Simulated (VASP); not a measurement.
All values below come from PBE GGA with D4 dispersion, VASP's PBE PAW potentials (set 64) (plane waves; VASP).

Input for VASP

INCAR:
```
# general
SYSTEM=K
PREC  =Accurate
ENCUT =520   # plane-wave cut-off (eV)
LREAL =.False.
LASPH =.True.

# electronic loop
EDIFF =1E-6   # SCF stop (eV)
NELM  =100   # most electronic steps
ALGO  =Normal   # blocked Davidson

# smearing
ISMEAR=1   # Methfessel-Paxton
SIGMA =0.1

# functional
GGA   =PE
IVDW  =13   # D4

# ions
IBRION=2   # conjugate gradients
NSW   =60
ISIF  =3   # ions, shape and volume
EDIFFG=-0.01

# output
LWAVE =.False.
LCHARG=.False.
```

**KPOINTS**
```
Automatic mesh
0
Gamma
9 9 9
0 0 0
```

POSCAR:
```
K
1.0
 -2.6400000000   2.6400000000   2.6400000000
  2.6400000000  -2.6400000000   2.6400000000
  2.6400000000   2.6400000000  -2.6400000000
K
1
direct
  0.0000000000   0.0000000000   0.0000000000
```

POTCAR, in this order: K_sv (PBE.64 set). Program: vasp_std.

What VASP printed:

File OUTCAR:
```
 ion  position               nearest neighbor table
   1  0.000  0.000  0.000-
  LATTYP: Found a body centered cubic cell.
 ALAT       =     5.2800000000
 Subroutine PRICEL returns:
 Original cell was already a primitive cell.
 Subroutine GETGRP returns: Found 48 space group operations
The static configuration has the point symmetry O_h .
The dynamic configuration has the point symmetry O_h .
 Subroutine INISYM returns: Found 48 space group operations
 Subroutine IBZKPT returns following result:
 Found     35 irreducible k-points:

 Following reciprocal coordinates:
            Coordinates               Weight
  0.000000  0.000000  0.000000      1.000000
  0.111111  0.000000  0.000000     12.000000
  0.222222  0.000000  0.000000     12.000000
  0.333333  0.000000  0.000000     12.000000
  0.444444  0.000000  0.000000     12.000000
  0.111111  0.111111  0.000000     24.000000
  0.222222  0.111111  0.000000     48.000000
  0.333333  0.111111  0.000000     48.000000
  0.444444  0.111111  0.000000     24.000000
  0.222222  0.222222  0.000000     24.000000
  0.333333  0.222222  0.000000     48.000000
  0.333333  0.333333  0.000000      8.000000
  0.111111  0.111111  0.111111      8.000000
  0.222222  0.111111  0.111111     24.000000
  0.333333  0.111111  0.111111     24.000000
 -0.111111  0.111111  0.111111      6.000000
  0.222222  0.222222  0.111111     24.000000
  0.333333  0.222222  0.111111     24.000000
 -0.222222  0.222222  0.111111     24.000000
 -0.333333  0.333333  0.111111     24.000000
 -0.222222  0.333333  0.111111     24.000000
 -0.444444  0.444444  0.111111     24.000000
 -0.333333  0.444444  0.111111     48.000000
 -0.444444 -0.444444  0.111111     24.000000
 -0.333333 -0.444444  0.111111     24.000000
...
```

**OSZICAR**
```
       N       E                     dE             d eps       ncg     rms          rms(c)
DAV:   1     0.446303774772E+02    0.44630E+02   -0.36578E+03   560   0.866E+02
DAV:   2     0.401112040406E+00   -0.44229E+02   -0.44015E+02   568   0.210E+02
DAV:   3    -0.102829601830E+01   -0.14294E+01   -0.14253E+01   928   0.341E+01
DAV:   4    -0.104961616620E+01   -0.21320E-01   -0.21294E-01   912   0.337E+00
DAV:   5    -0.104973583127E+01   -0.11967E-03   -0.11967E-03   912   0.198E-01    0.198E+00
DAV:   6    -0.104989320655E+01   -0.15738E-03   -0.14064E-03   960   0.284E-01    0.122E+00
DAV:   7    -0.105031156425E+01   -0.41836E-03   -0.28857E-03   872   0.409E-01    0.510E-02
DAV:   8    -0.105037094858E+01   -0.59384E-04   -0.12164E-04   864   0.149E-01    0.212E-02
DAV:   9    -0.105038667521E+01   -0.15727E-04   -0.12331E-05   840   0.351E-02    0.104E-02
DAV:  10    -0.105038532986E+01    0.13454E-05   -0.37335E-06   904   0.183E-02    0.117E-03
DAV:  11    -0.105038527099E+01    0.58871E-07   -0.41297E-08   520   0.224E-03
   1 F= -.11191771E+01 E0= -.11190383E+01  d E =-.111918E+01
       N       E                     dE             d eps       ncg     rms          rms(c)
DAV:   1    -0.105793270405E+01   -0.75474E-02   -0.21522E-01   568   0.561E+00    0.655E-01
DAV:   2    -0.105201096091E+01    0.59217E-02   -0.18781E-02   608   0.167E+00    0.250E-01
DAV:   3    -0.105011534609E+01    0.18956E-02   -0.69767E-03   792   0.784E-01    0.202E-01
DAV:   4    -0.105027905881E+01   -0.16371E-03   -0.54116E-04   944   0.210E-01    0.562E-02
DAV:   5    -0.105032351937E+01   -0.44461E-04   -0.30869E-04   856   0.122E-01    0.183E-02
DAV:   6    -0.105032921400E+01   -0.56946E-05   -0.78718E-06   952   0.241E-02    0.471E-03
DAV:   7    -0.105032959331E+01   -0.37930E-06   -0.15073E-07   448   0.395E-03
   2 F= -.11199220E+01 E0= -.11197797E+01  d E =-.744820E-03
       N       E                     dE             d eps       ncg     rms          rms(c)
DAV:   1    -0.107544775919E+01   -0.25119E-01   -0.72579E-01   568   0.103E+01    0.117E+00
DAV:   2    -0.105524002505E+01    0.20208E-01   -0.62965E-02   600   0.307E+00    0.454E-01
DAV:   3    -0.104898461298E+01    0.62554E-02   -0.24475E-02   792   0.146E+00    0.365E-01
DAV:   4    -0.104953068232E+01   -0.54607E-03   -0.18055E-03   880   0.419E-01    0.935E-02
DAV:   5    -0.104965400448E+01   -0.12332E-03   -0.99536E-04   872   0.221E-01    0.374E-02
DAV:   6    -0.104967679448E+01   -0.22790E-04   -0.23807E-05   984   0.397E-02    0.737E-03
DAV:   7    -0.104967705794E+01   -0.26346E-06   -0.68243E-07   488   0.790E-03
   3 F= -.11207486E+01 E0= -.11206000E+01  d E =-.157146E-02
       N       E                     dE             d eps       ncg     rms          rms(c)
DAV:   1    -0.115374609696E+01   -0.10407E+00   -0.29958E+00   568   0.209E+01    0.225E+00
DAV:   2    -0.106793783548E+01    0.85808E-01   -0.25628E-01   584   0.628E+00    0.903E-01
DAV:   3    -0.104335501851E+01    0.24583E-01   -0.10890E-01   792   0.308E+00    0.711E-01
DAV:   4    -0.104546322643E+01   -0.21082E-02   -0.73063E-03   792   0.941E-01    0.179E-01
DAV:   5    -0.104594671977E+01   -0.48349E-03   -0.29618E-03   864   0.374E-01    0.847E-02
DAV:   6    -0.104609827947E+01   -0.15156E-03   -0.15664E-04  1016   0.742E-02    0.124E-02
DAV:   7    -0.104609769334E+01    0.58612E-06   -0.34432E-06   656   0.176E-02
   4 F= -.10746726E+01 E0= -.10745104E+01  d E =0.445045E-01
       N       E                     dE             d eps       ncg     rms          rms(c)
DAV:   1    -0.111661253407E+01   -0.70514E-01   -0.19566E+00   576   0.170E+01    0.230E+00
DAV:   2    -0.106635103300E+01    0.50262E-01   -0.17703E-01   696   0.500E+00    0.810E-01
DAV:   3    -0.104801714201E+01    0.18334E-01   -0.50872E-02   768   0.215E+00    0.689E-01
DAV:   4    -0.104882209916E+01   -0.80496E-03   -0.78585E-03   976   0.490E-01    0.262E-01
DAV:   5    -0.104929882750E+01   -0.47673E-03   -0.34884E-03   848   0.368E-01    0.695E-02
DAV:   6    -0.104927590512E+01    0.22922E-04   -0.64991E-05   872   0.657E-02    0.227E-02
DAV:   7    -0.104927277444E+01    0.31307E-05   -0.42441E-06   784   0.168E-02    0.919E-03
DAV:   8    -0.104927165653E+01    0.11179E-05   -0.73990E-07   400   0.747E-03    0.255E-03
DAV:   9    -0.104927136127E+01    0.29526E-06   -0.27201E-07   344   0.460E-03
   5 F= -.11208704E+01 E0= -.11207195E+01  d E =-.169329E-02
       N       E                     dE             d eps       ncg     rms          rms(c)
DAV:   1    -0.105148037630E+01   -0.22087E-02   -0.75561E-02   568   0.333E+00    0.394E-01
DAV:   2    -0.104941030829E+01    0.20701E-02   -0.66191E-03   632   0.990E-01    0.149E-01
DAV:   3    -0.104873709792E+01    0.67321E-03   -0.24123E-03   792   0.462E-01    0.122E-01
DAV:   4    -0.104879720638E+01   -0.60108E-04   -0.19846E-04   912   0.121E-01    0.355E-02
DAV:   5    -0.104881684974E+01   -0.19643E-04   -0.11433E-04   872   0.731E-02    0.105E-02
DAV:   6    -0.104881899576E+01   -0.21460E-05   -0.21532E-06   800   0.138E-02    0.270E-03
DAV:   7    -0.104881927068E+01   -0.27492E-06   -0.56185E-08   368   0.248E-03
   6 F= -.11209013E+01 E0= -.11207483E+01  d E =-.172415E-02
```

### OUTCAR
```
------------------------ aborting loop because EDIFF is reached ----------------------------------------
  Edisp (eV):   -0.07208
  FORCE on cell =-STRESS in cart. coord.  units (eV):
  Direction    XX          YY          ZZ          XY          YZ          ZX
  --------------------------------------------------------------------------------------
  Total       0.00182     0.00182     0.00182    -0.00000    -0.00000     0.00000
  in kB       0.04151     0.04151     0.04151    -0.00000    -0.00000     0.00000
  external pressure =        0.04 kB  Pullay stress =        0.00 kB
  volume of cell :       70.34
      direct lattice vectors                 reciprocal lattice vectors
    -2.600494201  2.600494201  2.600494201     0.000000000  0.192271146  0.192271146
     2.600494201 -2.600494201  2.600494201     0.192271146  0.000000000  0.192271146
     2.600494201  2.600494201 -2.600494201     0.192271146  0.192271146  0.000000000
 POSITION                                       TOTAL-FORCE (eV/Angst)
 -----------------------------------------------------------------------------------
      2.60049      2.60049      2.60049        -0.000000     -0.000000     -0.000000
 -----------------------------------------------------------------------------------
    total drift:                                0.000000      0.000000     -0.000000
  FREE ENERGIE OF THE ION-ELECTRON SYSTEM (eV)
  ---------------------------------------------------
  free  energy   TOTEN  =        -1.1209012889 eV

  energy  without entropy=       -1.1204421761  energy(sigma->0) =       -1.12074825

 reached required accuracy - stopping structural energy minimisation
```
(Selected blocks of OUTCAR.)

File CONTCAR:
```
K
   1.00000000000000
    -2.6004942014657964    2.6004942014657964    2.6004942014657964
     2.6004942014657964   -2.6004942014657964    2.6004942014657964
     2.6004942014657964    2.6004942014657964   -2.6004942014657964
  K
     1
Direct
     1.0000000000000000    1.0000000000000000    1.0000000000000000
```

Energy and stress use the plane-wave basis of the starting cell. The energy jump at ionic step 4 comes mostly from the D4 term, which is abruptly weaker there: F lies much less far below the last DAV energy than at the other steps. It is an artefact of the dispersion correction, not a real barrier to compression.

The compound is K in the bcc structure. This run relaxes it. Symmetry was kept, so distortions that lower it aren't found.
